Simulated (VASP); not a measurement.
# HgPd (Fm-3m) in VASP: further runs

HgPd is run at these levels: PBE; tasks: relaxation of cell and atoms, single point.

Everything below comes from runs of VASP 6.6.1. Logs are shortened: lines on timing, memory, paths and dates and some standing lists are left out, and cuts for length are marked.

### Step 1. The cell of the first run

The structure is cubic, space group Fm-3m (No. 225). Conventional cell: a = 5.140 Å, b = 5.140 Å, c = 5.140 Å, α = 90.00°, β = 90.00°, γ = 90.00°. Hg (site symmetry m-3m) has 6 Pd at 2.57 Å within 3.4 Å. Within 3.4 Å of Pd (site symmetry m-3m) lie 6 Hg at 2.57 Å.

### Step 2. Relaxation of cell and atoms, PBE, target pressure 30 GPa, at which the enthalpy is minimised

File INCAR:

```
SYSTEM = HgPd
ALGO = Normal ; EDIFF = 1E-7
EDIFFG = -0.02 ; ENCUT = 500
GGA = PE ; GGA_COMPAT = .FALSE.
IBRION = 2 ; ISIF = 3
ISMEAR = 0 ; LASPH = .TRUE.
LCHARG = .FALSE. ; LREAL = .FALSE.
LWAVE = .FALSE. ; NELM = 120
NELMIN = 4 ; NSW = 80
PREC = Accurate ; PSTRESS = 300.0
SIGMA = 0.1
```

File KPOINTS:

```
k-points
0
G
  8 8 8
  0 0 0
```

File POSCAR:

```
HgPd
1.0
    0.0000000000      2.5700000000      2.5700000000
    2.5700000000      0.0000000000      2.5700000000
    2.5700000000      2.5700000000      0.0000000000
Hg Pd
1 1
Direct
    0.0000000000      0.0000000000      0.0000000000
    0.5000000000      0.5000000000      0.5000000000
```

Potentials or basis: VASP PAW PBE potentials, release 64 (Hg, Pd).

Run with:

```bash
$ cat potpaw_PBE.64/Hg/POTCAR potpaw_PBE.64/Pd/POTCAR > POTCAR
$ mpirun -np 1 vasp_std > vasp.out
```

OUTCAR:

```text
SYSTEM = HgPd
   EDIFF = 1E-7
   EDIFFG = -0.02
   ENCUT = 500
   GGA = PE
   IBRION = 2
   ISIF = 3
   ISMEAR = 0
   LASPH = .TRUE.
   LREAL = .FALSE.
   NELM = 120
   NELMIN = 4
   NSW = 80
   PREC = Accurate
   PSTRESS = 300.0

 ion  position               nearest neighbor table
   1  0.000  0.000  0.000-   2 2.57   2 2.57   2 2.57   2 2.57   2 2.57   2 2.57
   2  0.500  0.500  0.500-   1 2.57   1 2.57   1 2.57   1 2.57   1 2.57   1 2.57

  LATTYP: Found a face centered cubic cell.
 ALAT       =     5.1400000000

  Lattice vectors:

 A1 = (   0.0000000000,   2.5700000000,   2.5700000000)
 A2 = (   2.5700000000,   0.0000000000,   2.5700000000)
 A3 = (   2.5700000000,   2.5700000000,   0.0000000000)

Analysis of symmetry for initial positions (statically):
=====================================================================
 Subroutine PRICEL returns:
 Original cell was already a primitive cell.

 Routine SETGRP: Setting up the symmetry group for a
 face centered cubic supercell.

 Subroutine GETGRP returns: Found 48 space group operations
 (whereof 48 operations were pure point group operations)
 out of a pool of 48 trial point group operations.

The static configuration has the point symmetry O_h .

Analysis of symmetry for dynamics (positions and initial velocities):
=====================================================================
 Subroutine PRICEL returns:
 Original cell was already a primitive cell.

 Routine SETGRP: Setting up the symmetry group for a
 face centered cubic supercell.

 Subroutine GETGRP returns: Found 48 space group operations
 (whereof 48 operations were pure point group operations)
 out of a pool of 48 trial point group operations.

The dynamic configuration has the point symmetry O_h .

 Subroutine INISYM returns: Found 48 space group operations
 (whereof 48 operations are pure point group operations),
 and found     1 'primitive' translations

----------------------------------------------------------------------------------------

                                     Primitive cell

  volume of cell :      33.9492

  direct lattice vectors                    reciprocal lattice vectors
     0.000000000  2.570000000  2.570000000    -0.194552529  0.194552529  0.194552529
     2.570000000  0.000000000  2.570000000     0.194552529 -0.194552529  0.194552529
     2.570000000  2.570000000  0.000000000     0.194552529  0.194552529 -0.194552529

  length of vectors
     3.634528855  3.634528855  3.634528855     0.336974865  0.336974865  0.336974865

  position of ions in fractional coordinates (direct lattice)
     0.000000000  0.000000000  0.000000000
     0.500000000  0.500000000  0.500000000

  ion indices of the primitive-cell ions
   primitive index   ion index
                 1           1
                 2           2

----------------------------------------------------------------------------------------

 KPOINTS: k-points

Automatic generation of k-mesh.
 Grid dimensions read from file:
 generate k-points for:    8    8    8

 Generating k-lattice:

  Cartesian coordinates                     Fractional coordinates (reciprocal lattice)
    -0.024319066  0.024319066  0.024319066     0.125000000  0.000000000  0.000000000
     0.024319066 -0.024319066  0.024319066     0.000000000  0.125000000  0.000000000
     0.024319066  0.024319066 -0.024319066     0.000000000  0.000000000  0.125000000

  Length of vectors
     0.042121858  0.042121858  0.042121858

  Shift w.r.t. Gamma in fractional coordinates (k-lattice)
     0.000000000  0.000000000  0.000000000

 Subroutine IBZKPT returns following result:
 ===========================================

 Found     29 irreducible k-points:

 Following reciprocal coordinates:
            Coordinates               Weight
  0.000000  0.000000  0.000000      1.000000
  0.125000  0.000000  0.000000      8.000000
  0.250000  0.000000  0.000000      8.000000
  0.375000  0.000000  0.000000      8.000000
  0.500000  0.000000  0.000000      4.000000
  0.125000  0.125000  0.000000      6.000000
[... 16 lines left out ...]
  0.500000  0.250000  0.125000     48.000000
 -0.375000  0.250000  0.125000     24.000000
 [... further k-points ...]
   k-points           NKPTS =     29   k-points in BZ     NKDIM =     29   number of bands    NBANDS=     15
   number of dos      NEDOS =    301   number of ions     NIONS =      2
   total plane-waves  NPLWV =  21952
   dimension x,y,z NGX =    28 NGY =   28 NGZ =   28
   dimension x,y,z NGXF=    56 NGYF=   56 NGZF=   56
   ions per type =               1   1
   NGX,Y,Z   is equivalent  to a cutoff of  12.81, 12.81, 12.81 a.u.
   NGXF,Y,Z  is equivalent  to a cutoff of  25.61, 25.61, 25.61 a.u.
 SYSTEM =  HgPd
   PREC   = accura    normal or accurate (medium, high low for compatibility)
   ISTART =      0    job   : 0-new  1-cont  2-samecut
   ICHARG =      2    charge: 1-file 2-atom 10-const
   ISPIN  =      1    spin polarized calculation?
   LNONCOLLINEAR =      F non collinear calculations
   LSORBIT =      F    spin-orbit coupling
   LASPH  =      T    aspherical Exc in radial PAW
   ENCUT  =  500.0 eV  36.75 Ry    6.06 a.u.   6.63  6.63  6.63*2*pi/ulx,y,z
   NELM   =    120;   NELMIN=  4; NELMDL= -5     # of ELM steps
   EDIFF  = 0.1E-06   stopping-criterion for ELM
   LREAL  =      F    real-space projection
   EDIFFG = -.2E-01   stopping-criterion for IOM
   NSW    =     80    number of steps for IOM
   IBRION =      2    ionic relax: 0-MD 1-quasi-New 2-CG
   NFREE  =      1    steps in history (QN), initial steepest desc. (CG)
   ISIF   =      3    stress and relaxation
   ISYM   =      2    0-nonsym 1-usesym 2-fastsym
   POTIM  = 0.5000    time-step for ionic-motion
   TEBEG  =    0.0;   TEEND  =   0.0 temperature during run
   PSTRESS=  300.0 pullay stress
   NELECT =      22.0000    total number of electrons
   NUPDOWN=      -1.0000    fix difference up-down
   EMIN   =  10.00;   EMAX   =-10.00  energy-range for DOS
   EFERMI =   0.00;   METHOD = LEGACY
   ISMEAR =     0;   SIGMA  =   0.10  broadening in eV -4-tet -1-fermi 0-gaus
   EFERMI_NEDOS =   21; number of points for ismear=-14 and -15
   IALGO  =     38    algorithm
   IMIX   =      4    mixing-type and parameters
     AMIX     =   0.40;   BMIX     =  1.00
     AMIX_MAG =   1.60;   BMIX_MAG =  1.00
  volume/ion in A,a.u.               =      16.97       114.55
  Fermi-wavevector in a.u.,A,eV,Ry     =   1.416683  2.677142 27.306757  2.006990
  Thomas-Fermi vector in A             =   2.537992
   LORBIT       =      0    0 simple, 1 ext, 2 COOP (PROOUT), +10 PAW based schemes
   GGA     = PE    functional components
   LHFCALC =     F    Hartree Fock is set to
   AEXX    =    0.0000 exact exchange contribution
   IVDW    =     0    specifies the selected vdW correction
   LEPSILON=     F    determine dielectric tensor
   LRPA    =     F    only Hartree local field effects (RPA)
 conjugate gradient relaxation of ions
 non-spin polarized calculation
 Gauss-broadening in eV      SIGMA  =   0.10
  energy-cutoff  :      500.00
  volume of cell :       33.95
 maximum number of plane-waves:       887
 NGX is ok and might be reduce to    28
   NGX = 13   NGY = 13   NGZ = 13

--------------------------------------- Ionic step        1  -------------------------------------------

 number of electron      22.0000003 magnetization

 Free energy of the ion-electron system (eV)
  ---------------------------------------------------
  ext. energy  EPLUGINS =         0.00000000
  ---------------------------------------------------
  free energy    TOTEN  =        -4.65960826 eV

  energy without entropy =       -4.65439536  energy(sigma->0) =       -4.65700181

------------------------ aborting loop because EDIFF is reached ----------------------------------------

  FORCE on cell =-STRESS in cart. coord.  units (eV):
  Direction    XX          YY          ZZ          XY          YZ          ZX
  --------------------------------------------------------------------------------------
  -------------------------------------------------------------------------------------
  Total        6.9904770      6.9904770      6.9904770      0.0000000      0.0000000     -0.0000000
  in kB      329.9043376    329.9043376    329.9043376      0.0000000      0.0000000     -0.0000000
  external PRESSURE =      29.9043376 kB  Pullay stress =     300.0000000 kB
[... 61 lines left out ...]
  enthalpy is  TOTEN    =         1.7210737713 eV   P V=        6.6527842336

--------------------------------------- Ionic step        3  -------------------------------------------

 number of electron      22.0000002 magnetization

 Free energy of the ion-electron system (eV)
  ---------------------------------------------------
  ext. energy  EPLUGINS =         0.00000000
  ---------------------------------------------------
  free energy    TOTEN  =        -4.74212188 eV

  energy without entropy =       -4.73673652  energy(sigma->0) =       -4.73942920

 E-fermi :   6.4589     XC(G=0): -12.3454

 val. band max:        6.4270559130   @ k =   0.5000   0.1250   0.0000
 cond. band min:       6.5598407965   @ k =  -0.3750   0.2500   0.1250
 fundamental gap:      0.1327848835
 Fermi energy:         6.4589253268

 k-point     1 :       0.0000    0.0000    0.0000
  band No.  band energies     occupation
      1      -2.6079      2.00000
      2      -1.6413      2.00000
      3      -1.6413      2.00000
      4      -1.1144      2.00000
      5      -1.1144      2.00000
      6      -1.1144      2.00000
      7       4.8496      2.00000
      8       4.8496      2.00000
      9       4.8496      2.00000
     10       6.0131      2.00000
     11       6.0131      2.00000
     12      15.5650      0.00000
     13      15.5650      0.00000
     14      15.5650      0.00000
     15      16.3312      0.00000
[... 397 lines left out ...]
 k-point    24 :      -0.3750    0.2500    0.1250
  band No.  band energies     occupation
      1      -1.0788      2.00000
      2      -0.9888      2.00000
      3      -0.7366      2.00000
      4      -0.6005      2.00000
      5      -0.0899      2.00000
      6       1.6016      2.00000
      7       2.9329      2.00000
      8       3.6415      2.00000
      9       4.0262      2.00000
     10       4.5420      2.00000
     11       5.4856      2.00000
     12       6.5598      0.15353
     13      12.4519      0.00000
     14      13.1123      0.00000
     15      18.7222      0.00000

 [... further k-points ...]

------------------------ aborting loop because EDIFF is reached ----------------------------------------

  FORCE on cell =-STRESS in cart. coord.  units (eV):
  Direction    XX          YY          ZZ          XY          YZ          ZX
  --------------------------------------------------------------------------------------
  -------------------------------------------------------------------------------------
  Total        6.4292709      6.4292709      6.4292709      0.0000000     -0.0000000      0.0000000
  in kB      299.7087723    299.7087723    299.7087723      0.0000000     -0.0000000      0.0000000
  external PRESSURE =      -0.2912277 kB  Pullay stress =     300.0000000 kB
[... 17 lines left out ...]
  FREE ENERGIE OF THE ION-ELECTRON SYSTEM (eV)
  ---------------------------------------------------
  free  energy   TOTEN  =        -4.7421218806 eV

  energy  without entropy=       -4.7367365239  energy(sigma->0) =       -4.73942920

  enthalpy is  TOTEN    =         1.6933963846 eV   P V=        6.4355182652

 reached required accuracy - stopping structural energy minimisation
```

Wall time 39 s (1 thread of Intel Xeon 8481C, shared host); peak memory 0.17 GiB.

Results:

```
Free energy                                                : -4.7421 eV
Relaxed volume                                             : 17.18 Å³/atom
Relaxed cell                                               : a = 3.649 Å, b = 3.649 Å, c = 3.649 Å, α = 60.00°, β = 60.00°, γ = 60.00°
Space group after relaxing (to 0.1 Å)                      : Fm-3m (No. 225)
Energy change on relaxing (the run minimises the enthalpy) : -41.3 meV/atom
Ionic steps                                                : 3
Pressure after relaxing                                    : 30.0 GPa
Band gap on the k mesh                                     : zero (bands 11 and 12 overlap by 1.66 eV)
```

Step by step:
```tsv
step	energy change (eV)	largest force (eV/Å)	pressure (GPa)	volume (Å³)
1	0.0000	0.0000	32.99	33.95
2	-0.2721	0.0000	22.63	35.53
3	-0.0825	0.0000	29.97	34.37
```

Final structure:
```xyz
2
Lattice="0.0000 2.5806 2.5806 2.5806 0.0000 2.5806 2.5806 2.5806 0.0000" Properties=species:S:1:pos:R:3 pbc="T T T"
Hg    0.0000    0.0000    0.0000
Pd    2.5806    2.5806    2.5806
```

Caveat: the cell is relaxed towards a set pressure, so the run minimises the enthalpy, not the energy; spin-orbit coupling is left out, which moves the levels of the heavy elements.

### Step 3. Single point, PBE

This run uses another cell than the first one, of 16.15 Å³/atom.

File INCAR:

```
SYSTEM = HgPd
ALGO     = Normal         ! electronic algorithm
EDIFF    = 1E-6           ! SCF threshold, eV
ENCUT    = 500            ! plane-wave cutoff, eV
GGA      = PE             ! functional
GGA_COMPAT= .FALSE.      
ISIF     = 2              ! what is computed and relaxed
ISMEAR   = 0              ! smearing method
LASPH    = .TRUE.         ! aspherical terms in the spheres
LCHARG   = .TRUE.         ! write CHGCAR
LELF     = .TRUE.         ! ELF
LREAL    = .FALSE.        ! projectors in reciprocal space
LVHAR    = .TRUE.       
LWAVE    = .FALSE.        ! write WAVECAR
NBANDS   = 18             ! bands
NELM     = 120            ! most SCF steps
PREC     = Accurate       ! precision mode
SIGMA    = 0.1            ! smearing width, eV
```

KPOINTS is that of step 2.

File POSCAR:

```
HgPd
1.0
    0.0000000000      2.5275703491      2.5275703491
    2.5275703491      0.0000000000      2.5275703491
    2.5275703491      2.5275703491      0.0000000000
Hg Pd
1 1
Direct
    0.0000000000      0.0000000000      0.0000000000
    0.5000000000      0.5000000000      0.5000000000
```

Potentials or basis: VASP PAW PBE potentials, release 64 (Hg, Pd).

Run with:

```bash
$ cat potpaw_PBE.64/Hg/POTCAR potpaw_PBE.64/Pd/POTCAR > POTCAR
$ mpirun -np 1 vasp_std > vasp.out
```

It took 20 s on 1 thread of Intel Xeon 8481C, shared host; peak memory 0.17 GiB.

Results (log left out):

```yaml
Free_energy: -4.2484 eV
Pressure: 47.2 GPa
Band_gap_on_the_k_mesh: zero (bands 11 and 12 overlap by 1.64 eV)
```

Levels at points of the mesh, in eV from the Fermi level:
| k point | band 7 | band 8 | band 9 | band 10 | band 11 | band 12 | band 13 | band 14 | band 15 | band 16 |
| --- | --- | --- | --- | --- | --- | --- | --- | --- | --- | --- |
| (0.00, 0.00, 0.00) | -1.65 | -1.65 | -1.65 | -0.31 | -0.31 | 9.55 | 9.55 | 9.55 | 9.75 | 15.67 |
| (0.50, 0.00, 0.00) | -3.90 | -3.51 | -3.51 | -2.21 | -2.21 | -0.33 | 11.40 | 11.82 | 11.82 | 12.66 |
| (0.50, 0.50, 0.00) | -1.90 | -1.90 | -1.77 | -1.69 | -0.35 | 2.88 | 3.64 | 3.64 | 9.62 | 11.70 |

Caveat: the cell stands under pressure; spin-orbit coupling is left out, which moves the levels of the heavy elements.

The gap in the log of VASP goes by the Fermi energy; the results here count the filled bands.